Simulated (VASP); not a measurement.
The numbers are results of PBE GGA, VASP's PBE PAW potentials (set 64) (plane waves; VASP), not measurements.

VASP ran on this input.

INCAR:
```
ALGO=Fast
EDIFF=1E-6
ENCUT=400
GGA=PE
ISMEAR=0
ISPIN=2
ISYM=0
LASPH=T
LCHARG=F
LHYPERFINE=T
LORBIT=11
LREAL=Auto
LWAVE=T
MAGMOM=63*0.0476
NELECT=253.0
NELM=100
NELMIN=4
NUPDOWN=3
PREC=Normal
SIGMA=0.05
SYSTEM=OSi62
```

File POSCAR:
```
OSi62
10.9370750
  0.9999999726   0.0000000000   0.0000000000
  0.0000000000   0.9999999726   0.0000000000
  0.0000000000   0.0000000000   0.9999999726
Si O
62 1
Cartesian
  0.4998316756   0.9983568408   0.0016878572
  0.6288984457   0.1232961798   0.1248594817
  0.7500612872   0.2501844893   0.9981830498
  0.8750315519   0.3730527306   0.1244986478
  0.7553036753   0.9965601858   0.2443798536
  0.8746608140   0.1236169377   0.3705614343
  0.0010009998   0.9997749741   0.9987814501
  0.1271392491   0.1248945447   0.1244873500
  0.2548260823   0.2519850573   0.0058717197
  0.3898022925   0.3718328728   0.1391726580
  0.5015758126   0.4970142348   0.0031619576
  0.6270917429   0.6253350046   0.1236583367
  0.7513089088   0.7478935266   0.9948429902
  0.8793748669   0.8695238893   0.1204562322
  0.2522018231   0.0006266299   0.2497346320
  0.3802952504   0.1227547226   0.3768837453
  0.5207141509   0.2453767953   0.2665921434
  0.7538666308   0.5029704320   0.2458271258
  0.8760179107   0.6251119249   0.3727302180
  0.4975921744   0.9933646908   0.5024935310
  0.6230995638   0.1234599082   0.6190125305
  0.7326943162   0.2462690025   0.4780230135
  0.8604497845   0.3719208373   0.6097308619
  0.7501564332   0.0009401438   0.7468820009
  0.8752816329   0.1248394597   0.8724467963
  0.9989866515   0.4998805178   0.0008629712
  0.1333946264   0.6184357324   0.1311449429
  0.2499611224   0.7470159599   0.0026135192
  0.3755725896   0.8723914357   0.1262187805
  0.0015152272   0.2504625909   0.2494776964
  0.1280602060   0.3740531529   0.3754865521
  0.2659589062   0.4996025985   0.2657813826
  0.3940923759   0.6315650503   0.3952295106
  0.5028350888   0.7503136170   0.2512377937
  0.6287704962   0.8770117107   0.3711833834
  0.9977858016   0.9989005766   0.4999681250
  0.1220040568   0.1236573592   0.6253860444
  0.2486503692   0.2454194532   0.4994462966
  0.3609313355   0.3591929437   0.6389345195
  0.6046448297   0.6314482020   0.6057345492
  0.7486113529   0.7501601524   0.4970913044
  0.8737851886   0.8723371966   0.6240632529
  0.2460700616   0.0009853302   0.7538345179
  0.3744684450   0.1236120007   0.8778616246
  0.5003841826   0.2455003035   0.7511176255
  0.6243894127   0.3740436700   0.8717480311
  0.7341666854   0.4996147229   0.7339256510
  0.8688959125   0.6183713523   0.8665168433
  0.0048036851   0.7478481038   0.2486939856
  0.1269511707   0.8754055580   0.3747792632
  0.9967614755   0.4971520796   0.4984374487
  0.1225089424   0.6219232877   0.6245275420
  0.2475536834   0.7501161655   0.5036446259
  0.3702464711   0.8742519350   0.6300469033
  0.9938095115   0.2520626340   0.7446883130
  0.1238165524   0.3740228624   0.8757815783
  0.2478004966   0.5002266629   0.7523688566
  0.3755983920   0.6219229913   0.8776743130
  0.4965786635   0.7498233194   0.7524725155
  0.6254939287   0.8754660085   0.8723725853
  0.9972996539   0.7469147944   0.7499087789
  0.1240584108   0.8708290352   0.8757852066
  0.4971330748   0.5842080229   0.5026337086
```

**KPOINTS**
```
Automatic mesh
0
Gamma
1 1 1
0 0 0
```

POTCAR, in this order: Si O (PBE.64 set). Program: vasp_gam. Read from the step before: WAVECAR.

What VASP printed:

**OSZICAR**
```
       N       E                     dE             d eps       ncg     rms          rms(c)
DAV:   1    -0.340021501025E+03   -0.34002E+03   -0.13430E-05   928   0.908E-03    0.395E-03
RMM:   2    -0.340021500559E+03    0.46610E-06   -0.23089E-06   421   0.295E-03    0.179E-03
RMM:   3    -0.340021500554E+03    0.48858E-08   -0.15822E-06   460   0.182E-03    0.126E-03
RMM:   4    -0.340021500552E+03    0.19318E-08   -0.24649E-07   332   0.905E-04
   1 F= -.34002150E+03 E0= -.34002150E+03  d E =-.757967E-05  mag=     3.0000
```

OUTCAR:
```
------------------------ aborting loop because EDIFF is reached ----------------------------------------
  FORCE on cell =-STRESS in cart. coord.  units (eV):
  Direction    XX          YY          ZZ          XY          YZ          ZX
  --------------------------------------------------------------------------------------
  Total      -16.8965223     -7.0947156    -16.9151356      1.1820550     -1.1355027    -10.7374743
  in kB      -20.6920907     -8.6884446    -20.7148852      1.4475872     -1.3905776    -13.1494984
  external PRESSURE =     -16.6984735 kB  Pullay stress =       0.0000000 kB
  volume of cell :     1308.29
      direct lattice vectors                 reciprocal lattice vectors
    10.937074700  0.000000000  0.000000000     0.091432127  0.000000000  0.000000000
     0.000000000 10.937074700  0.000000000     0.000000000  0.091432127  0.000000000
     0.000000000  0.000000000 10.937074700     0.000000000  0.000000000  0.091432127
 POSITION                                       TOTAL-FORCE (eV/Angst)
 -----------------------------------------------------------------------------------
      5.46670     10.91910      0.01846        -0.004800      0.003649      0.001267
      6.87831      1.34850      1.36560        -0.003080      0.001230      0.001336
      8.20348      2.73629     10.91720         0.012805     -0.007997     -0.012590
      9.57029      4.08011      1.36165         0.013871      0.005098     -0.011896
      8.26081     10.89945      2.67280        -0.004784     -0.017636      0.011863
      9.56623      1.35201      4.05286        -0.000125      0.006586      0.008466
      0.01095     10.93461     10.92375        -0.007563      0.016981      0.001205
      1.39053      1.36598      1.36153         0.012382      0.001365      0.009194
      2.78705      2.75598      0.06422         0.005367     -0.011621     -0.003608
      4.26330      4.06676      1.52214        -0.008444      0.006743     -0.010033
      5.48577      5.43588      0.03458        -0.003476      0.007936      0.001723
      6.85855      6.83934      1.35246         0.004060     -0.011243      0.011622
      8.21712      8.17977     10.88067        -0.005063      0.003587      0.013463
      9.61779      9.51005      1.31744         0.009167     -0.008762     -0.005703
      2.75835      0.00685      2.73137        -0.003810     -0.002418     -0.000488
      4.15932      1.34258      4.12201        -0.000118      0.017800     -0.011874
      5.69509      2.68370      2.91574         0.005251      0.021868      0.001844
      8.24510      5.50103      2.68863        -0.013676     -0.022810      0.010182
      9.58107      6.83690      4.07658        -0.005362     -0.005238     -0.005318
      5.44220     10.86450      5.49581        -0.004872      0.003851     -0.005962
      6.81489      1.35029      6.77019         0.009646      0.011984      0.007604
      8.01353      2.69346      5.22817         0.008277      0.009617      0.012951
      9.41080      4.06773      6.66867         0.015130      0.002391      0.010181
      8.20452      0.01028      8.16870        -0.001628     -0.003985      0.017985
      9.57302      1.36538      9.54202        -0.003359      0.002429     -0.009088
     10.92599      5.46723      0.00944         0.010322      0.017470     -0.002905
      1.45895      6.76388      1.43434        -0.012908      0.013106      0.001311
      2.73384      8.17017      0.02858        -0.004592     -0.019153     -0.001814
      4.10767      9.54141      1.38046        -0.001634     -0.000870     -0.010819
      0.01657      2.73933      2.72856         0.010887     -0.009377     -0.001790
      1.40060      4.09105      4.10672        -0.007907     -0.001284      0.002322
      2.90881      5.46419      2.90687        -0.010905      0.003795      0.000910
      4.31022      6.90747      4.32265         0.013181     -0.009535     -0.004491
      5.49955      8.20624      2.74781        -0.011806     -0.008781      0.000166
      6.87691      9.59194      4.05966        -0.009577     -0.010602      0.009178
     10.91286     10.92505      5.46819         0.005090     -0.009781      0.001379
      1.33437      1.35245      6.83989        -0.001903     -0.002459     -0.004687
      2.71951      2.68417      5.46248         0.002860      0.005985      0.009088
      3.94753      3.92852      6.98807        -0.001903     -0.004360     -0.004088
      6.61305      6.90620      6.62496        -0.005879     -0.019262     -0.016255
      8.18762      8.20456      5.43672         0.001415     -0.005530      0.001804
      9.55665      9.54082      6.82543         0.004766      0.005907      0.007033
      2.69129      0.01078      8.24474        -0.000216      0.001666     -0.005468
      4.09559      1.35195      9.60124         0.005124      0.002302     -0.004880
      5.47274      2.68506      8.21503        -0.007566      0.001365      0.002440
      6.82899      4.09094      9.53437        -0.007186     -0.000282      0.003515
      8.02964      5.46432      8.02700        -0.001288      0.001721      0.008798
      9.50318      6.76317      9.47716        -0.010486      0.014822      0.004477
      0.05254      8.17927      2.71998        -0.010228     -0.001339      0.002937
      1.38847      9.57438      4.09899         0.000696      0.001085     -0.006902
     10.90166      5.43739      5.45145         0.004101      0.005637     -0.003131
      1.33989      6.80202      6.83050        -0.005894     -0.002901     -0.009740
      2.70751      8.20408      5.50840        -0.000449     -0.006587     -0.007423
      4.04941      9.56176      6.89087         0.002087      0.002076     -0.011622
     10.86937      2.75683      8.14471        -0.001041     -0.010937      0.003542
      1.35419      4.09072      9.57849        -0.001849     -0.001430      0.006875
      2.71021      5.47102      8.22871        -0.001127      0.005409     -0.009479
      4.10795      6.80202      9.59919         0.000119     -0.001154     -0.000582
      5.43112      8.20087      8.22985        -0.007461      0.001638     -0.004769
      6.84107      9.57504      9.54120        -0.002675      0.003162      0.013318
     10.90754      8.16906      8.20181         0.003439     -0.006962      0.000693
      1.35684      9.52432      9.57853         0.002873     -0.002760     -0.000345
      5.43718      6.38953      5.49734         0.033726      0.016796     -0.012924
 -----------------------------------------------------------------------------------
    total drift:                                0.025477      0.020574     -0.069927
  FREE ENERGIE OF THE ION-ELECTRON SYSTEM (eV)
  ---------------------------------------------------
  free  energy   TOTEN  =      -340.0215005519 eV

  energy  without entropy=     -340.0214929722  energy(sigma->0) =     -340.02149676

 total charge

# of ion       s       p       d       tot
------------------------------------------
    1        0.750   0.923   0.000   1.673
    2        0.741   0.937   0.000   1.678
    3        0.739   0.937   0.000   1.676
    4        0.740   0.938   0.000   1.679
    5        0.740   0.946   0.000   1.686
    6        0.741   0.936   0.000   1.677
    7        0.740   0.935   0.000   1.675
    8        0.739   0.938   0.000   1.677
    9        0.746   0.904   0.000   1.650
   10        0.746   0.894   0.000   1.640
   11        0.739   0.938   0.000   1.677
   12        0.742   0.931   0.000   1.673
   13        0.745   0.926   0.000   1.671
   14        0.738   0.941   0.000   1.679
   15        0.743   0.928   0.000   1.671
   16        0.743   0.930   0.000   1.672
   17        0.777   0.824   0.000   1.601
   18        0.778   0.868   0.000   1.646
   19        0.742   0.932   0.000   1.673
   20        0.740   0.943   0.000   1.683
   21        0.743   0.929   0.000   1.672
...
```
(Selected blocks of OUTCAR.)

File OUTCAR:
```
 val. band max:        5.6914797629   @ k =   0.0000   0.0000   0.0000

 cond. band min:       5.4409178893   @ k =   0.0000   0.0000   0.0000


 Fermi energy:         5.8428233161

 spin component 1

 k-point     1 :       0.0000    0.0000    0.0000
  band No.  band energies     occupation
      1     -14.7070      1.00000
      2      -6.3464      1.00000
      3      -5.4022      1.00000
      4      -5.3805      1.00000
      5      -5.3437      1.00000
      6      -5.3363      1.00000
      7      -5.2880      1.00000
      8      -5.1169      1.00000
      9      -4.7974      1.00000
     10      -4.4646      1.00000
     11      -4.4494      1.00000
     12      -4.4423      1.00000
     13      -4.4133      1.00000
     14      -4.4110      1.00000
     15      -4.3982      1.00000
     16      -4.3817      1.00000
     17      -4.3630      1.00000
     18      -4.3476      1.00000
     19      -4.2587      1.00000
     20      -4.2138      1.00000
     21      -4.2057      1.00000
     22      -4.0887      1.00000
     23      -3.8620      1.00000
     24      -3.2893      1.00000
     25      -3.0517      1.00000
     26      -2.3892      1.00000
     27      -2.3491      1.00000
     28      -2.3464      1.00000
     29      -2.3344      1.00000
     30      -2.3151      1.00000
     31      -2.2551      1.00000
     32      -2.2142      1.00000
     33      -2.2118      1.00000
     34      -2.2099      1.00000
     35      -2.2017      1.00000
     36      -2.1793      1.00000
     37      -2.1635      1.00000
     38      -2.1069      1.00000
     39      -2.0964      1.00000
     40      -2.0920      1.00000
     41      -1.6159      1.00000
     42      -1.5541      1.00000
     43      -1.5054      1.00000
     44      -1.4272      1.00000
     45      -1.0074      1.00000
     46      -0.9813      1.00000
     47      -0.3406      1.00000
     48      -0.1870      1.00000
     49      -0.1111      1.00000
...
```

This is a single-point run: the ions were not moved. NUPDOWN=3 holds the total moment at 3 μB, a high-spin state and not the ground state: the lowest empty spin-down level (5.44 eV) lies below the highest filled spin-up level (5.69 eV), so the printed band edges are not a gap. At this cut-off the stress carries a Pulay error, which pulls relaxed volumes low. The cell is charged, with a uniform compensating background.  The supercell is sampled at Γ alone, which is coarse: total energies, pressure and levels can be off, energies of defects by several tenths of an eV.

The cell is a supercell with a defect, built from Si (diamond): O_Si-vac_Si, charge +1.
